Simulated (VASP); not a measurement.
Method: PBE GGA, VASP's PBE PAW potentials (set 64) (plane waves; VASP 6.6.1).

VASP ran on this input.

**INCAR**
```
SIGMA = 0.1
ISIF = 2   # forces and stress, cell fixed
SYSTEM = Cs(110) slab
LASPH = .TRUE.   # aspherical one-centre terms
GGA = PE   # PBE
LREAL = .FALSE.
PREC = Normal
ISMEAR = 1   # Methfessel-Paxton
NELM = 100   # most electronic steps
NELMIN = 4
LDIPOL = .TRUE.
LWAVE = .TRUE.
IBRION = 2   # conjugate gradients
IDIPOL = 3
LCHARG = .FALSE.
ALGO = Normal   # blocked Davidson
EDIFF = 1E-5   # SCF stop (eV)
LMAXMIX = 4   # l cut-off of mixed one-centre charges
ENCUT = 400   # plane-wave cut-off (eV)
DIPOL = 0.5 0.5 0.5
EDIFFG = -0.03
NSW = 50   # most ionic steps
```

**POSCAR**
```
Cs(110) slab
1
    5.3256885164    -0.0000000000     0.0000000000
   -1.7752291694     5.0211071060     0.0000000000
   -0.0000000000     0.0000000000    28.1671258153
Cs
3
Direct
  0.5000000000   0.5000000000   0.3456210000
  0.0000000000   0.0000000000   0.5000000000
  0.5000000000   0.5000000000   0.6543790000
```

### KPOINTS
```
Automatic mesh
0
Gamma
6 6 1
0 0 0
```

POTCAR, in this order: Cs_sv (PBE.64 set). Program: vasp_std.

The resulting files:

File OUTCAR:
```
 ion  position               nearest neighbor table
   1  0.500  0.500  0.346-
   2  0.000  0.000  0.500-
   3  0.500  0.500  0.654-
  LATTYP: Found a base centered orthorhombic cell.
 ALAT       =     6.1495754443
 B/A-ratio  =     1.4142134900
 C/A-ratio  =     4.5803366542
 Subroutine PRICEL returns:
 Original cell was already a primitive cell.
 Subroutine GETGRP returns: Found  8 space group operations
The static configuration has the point symmetry D_2h.
The dynamic configuration has the point symmetry D_2h.
 Subroutine INISYM returns: Found  8 space group operations
 Subroutine IBZKPT returns following result:
 Found     13 irreducible k-points:

 Following reciprocal coordinates:
            Coordinates               Weight
  0.000000  0.000000  0.000000      1.000000
  0.166667  0.000000  0.000000      4.000000
  0.333333  0.000000  0.000000      4.000000
  0.500000  0.000000  0.000000      2.000000
  0.166667  0.166667  0.000000      2.000000
  0.333333  0.166667  0.000000      4.000000
  0.500000  0.166667  0.000000      4.000000
 -0.333333  0.166667  0.000000      4.000000
 -0.166667  0.166667  0.000000      2.000000
  0.333333  0.333333  0.000000      2.000000
  0.500000  0.333333  0.000000      4.000000
 -0.333333  0.333333  0.000000      2.000000
  0.500000  0.500000  0.000000      1.000000
   k-points           NKPTS =     13   k-points in BZ     NKDIM =     13   number of bands    NBANDS=     17
   number of dos      NEDOS =    301   number of ions     NIONS =      3
   total plane-waves  NPLWV = 109760
   dimension x,y,z NGX =    28 NGY =   28 NGZ =  140
   dimension x,y,z NGXF=    56 NGYF=   56 NGZF=  280
   ions per type =               3
   PREC   = normal    normal or accurate (medium, high low for compatibility)
   ISTART =      0    job   : 0-new  1-cont  2-samecut
   ICHARG =      2    charge: 1-file 2-atom 10-const
   ISPIN  =      1    spin polarized calculation?
   LNONCOLLINEAR =      F non collinear calculations
   LSORBIT =      F    spin-orbit coupling
   INIWAV =      1    electr: 0-lowe 1-rand  2-diag
   ENCUT  =  400.0 eV  29.40 Ry    5.42 a.u.   8.68  8.68 45.93*2*pi/ulx,y,z
   NELM   =    100;   NELMIN=  4; NELMDL= -5     # of ELM steps
   EDIFF  = 0.1E-04   stopping-criterion for ELM
   LREAL  =      F    real-space projection
   NLSPLINE    = F    spline interpolate recip. space projectors
   LMAXMIX     =    4 max onsite mixed and CHGCAR
   VOSKOWN=      0    Vosko Wilk Nusair interpolation
   EDIFFG = -.3E-01   stopping-criterion for IOM
   NSW    =     50    number of steps for IOM
   NBLOCK =      1;   KBLOCK =     50    inner block; outer block
   IBRION =      2    ionic relax: 0-MD 1-quasi-New 2-CG
   NFREE  =      1    steps in history (QN), initial steepest desc. (CG)
   ISIF   =      2    stress and relaxation
   ISYM   =      2    0-nonsym 1-usesym 2-fastsym
   TEIN   =    0.0    initial temperature
   TEBEG  =    0.0;   TEEND  =   0.0 temperature during run
   SMASS  =  -3.00    Nose mass-parameter (am)
   PSTRESS=    0.0 pullay stress
   NELECT =      27.0000    total number of electrons
   EFERMI =   0.00;   METHOD = LEGACY
   ISMEAR =     1;   SIGMA  =   0.10  broadening in eV -4-tet -1-fermi 0-gaus
   IALGO  =     38    algorithm
   LDIAG  =      T    sub-space diagonalisation (order eigenvalues)
   IMIX   =      4    mixing-type and parameters
     AMIX     =   0.40;   BMIX     =  1.00
     AMIX_MAG =   1.60;   BMIX_MAG =  1.00
     AMIN     =   0.10
   GGA     = PE    functional components
   VOSKOWN =     0    Vosko Wilk Nusair interpolation
   LHFCALC =     F    Hartree Fock is set to
...
```

File OSZICAR:
```
       N       E                     dE             d eps       ncg     rms          rms(c)
DAV:   1     0.208594762667E+03    0.20859E+03   -0.73146E+03   530   0.828E+02
DAV:   2     0.348943223333E+02   -0.17370E+03   -0.17163E+03   689   0.168E+02
DAV:   3    -0.972374175919E+00   -0.35867E+02   -0.35812E+02   459   0.812E+01
DAV:   4    -0.241116961421E+01   -0.14388E+01   -0.14361E+01   468   0.206E+01
DAV:   5    -0.244067085206E+01   -0.29501E-01   -0.29251E-01   675   0.243E+00    0.469E-01
DAV:   6    -0.234968447662E+01    0.90986E-01   -0.23781E-01   601   0.157E+00    0.276E-01
DAV:   7    -0.233841274005E+01    0.11272E-01   -0.76740E-02   650   0.747E-01    0.187E-01
DAV:   8    -0.233734832949E+01    0.10644E-02   -0.11986E-02   524   0.429E-01    0.790E-02
DAV:   9    -0.233606732071E+01    0.12810E-02   -0.85157E-03   599   0.269E-01    0.457E-02
DAV:  10    -0.233647578075E+01   -0.40846E-03   -0.13063E-03   513   0.103E-01    0.206E-02
DAV:  11    -0.233660605588E+01   -0.13028E-03   -0.43380E-04   575   0.529E-02    0.171E-02
DAV:  12    -0.233685468390E+01   -0.24863E-03   -0.26195E-04   503   0.469E-02    0.827E-03
DAV:  13    -0.233687546930E+01   -0.20785E-04   -0.14088E-04   479   0.283E-02    0.556E-03
DAV:  14    -0.233693240133E+01   -0.56932E-04   -0.39933E-05   431   0.185E-02    0.278E-03
DAV:  15    -0.233695309223E+01   -0.20691E-04   -0.79502E-06   376   0.735E-03    0.145E-03
DAV:  16    -0.233696253063E+01   -0.94384E-05   -0.59744E-06   343   0.572E-03
   1 F= -.23369625E+01 E0= -.23366119E+01  d E =-.233696E+01
```

**OUTCAR**
```
------------------------ aborting loop because EDIFF is reached ----------------------------------------
  FORCE on cell =-STRESS in cart. coord.  units (eV):
  Direction    XX          YY          ZZ          XY          YZ          ZX
  --------------------------------------------------------------------------------------
  Total       -0.1200338     -0.2146680      0.0121648     -0.1338330      0.0000000      0.0000000
  in kB       -0.2553269     -0.4566255      0.0258761     -0.2846794      0.0000000      0.0000000
  external PRESSURE =      -0.2286921 kB  Pullay stress =       0.0000000 kB
  volume of cell :      753.21
      direct lattice vectors                 reciprocal lattice vectors
     5.325688516  0.000000000  0.000000000     0.187769149  0.066386409  0.000000000
    -1.775229169  5.021107106  0.000000000     0.000000000  0.199159265  0.000000000
     0.000000000  0.000000000 28.167125815     0.000000000  0.000000000  0.035502380
 POSITION                                       TOTAL-FORCE (eV/Angst)
 -----------------------------------------------------------------------------------
      1.77523      2.51055      9.73515        -0.000000     -0.000000     -0.005731
      0.00000      0.00000     14.08356         0.000000      0.000000      0.000000
      1.77523      2.51055     18.43198         0.000000      0.000000      0.005731
 -----------------------------------------------------------------------------------
    total drift:                                0.000000     -0.000000      0.000000
  FREE ENERGIE OF THE ION-ELECTRON SYSTEM (eV)
  ---------------------------------------------------
  free  energy   TOTEN  =        -2.3369625306 eV

  energy  without entropy=       -2.3359106189  energy(sigma->0) =       -2.33661189

 reached required accuracy - stopping structural energy minimisation
```
(Selected blocks of OUTCAR.)

OUTCAR:
```
 val. band max:       -0.8444420493   @ k =   0.5000   0.0000   0.0000

 cond. band min:      -0.7897331717   @ k =   0.3333   0.1667   0.0000


 Fermi energy:        -0.8386971262

 k-point     1 :       0.0000    0.0000    0.0000
  band No.  band energies     occupation
      1     -24.9203      2.00000
      2     -24.9203      2.00000
      3     -24.6909      2.00000
      4     -11.7587      2.00000
      5     -11.7511      2.00000
      6     -11.6725      2.00000
      7     -11.6714      2.00000
      8     -11.6594      2.00000
      9     -11.6593      2.00000
     10     -11.4943      2.00000
     11     -11.4670      2.00000
     12     -11.4392      2.00000
     13      -2.3806      2.00000
     14      -1.9355      2.00000
     15      -1.2660      2.00000
     16      -0.1481     -0.00000
     17       0.0509     -0.00000

 k-point     2 :       0.1667    0.0000    0.0000
  band No.  band energies     occupation
      1     -24.9195      2.00000
      2     -24.9195      2.00000
      3     -24.6901      2.00000
      4     -11.7542      2.00000
      5     -11.7494      2.00000
      6     -11.6916      2.00000
      7     -11.6910      2.00000
      8     -11.6655      2.00000
      9     -11.6654      2.00000
     10     -11.4920      2.00000
     11     -11.4822      2.00000
     12     -11.4485      2.00000
     13      -2.1600      2.00000
     14      -1.7225      2.00000
     15      -1.0536      2.00958
     16      -0.0895     -0.00000
     17       0.1598     -0.00000

 k-point     3 :       0.3333    0.0000    0.0000
  band No.  band energies     occupation
      1     -24.9180      2.00000
      2     -24.9180      2.00000
      3     -24.6886      2.00000
      4     -11.7464      2.00000
      5     -11.7456      2.00000
      6     -11.7388      2.00000
      7     -11.7373      2.00000
      8     -11.6685      2.00000
      9     -11.6676      2.00000
     10     -11.5246      2.00000
     11     -11.4881      2.00000
...
```

Unless said otherwise, spin-orbit coupling is left out, though it shifts the bands of the heavy elements here.

The cell is a thin slab with vacuum, built from Cs (bcc): (110) face.
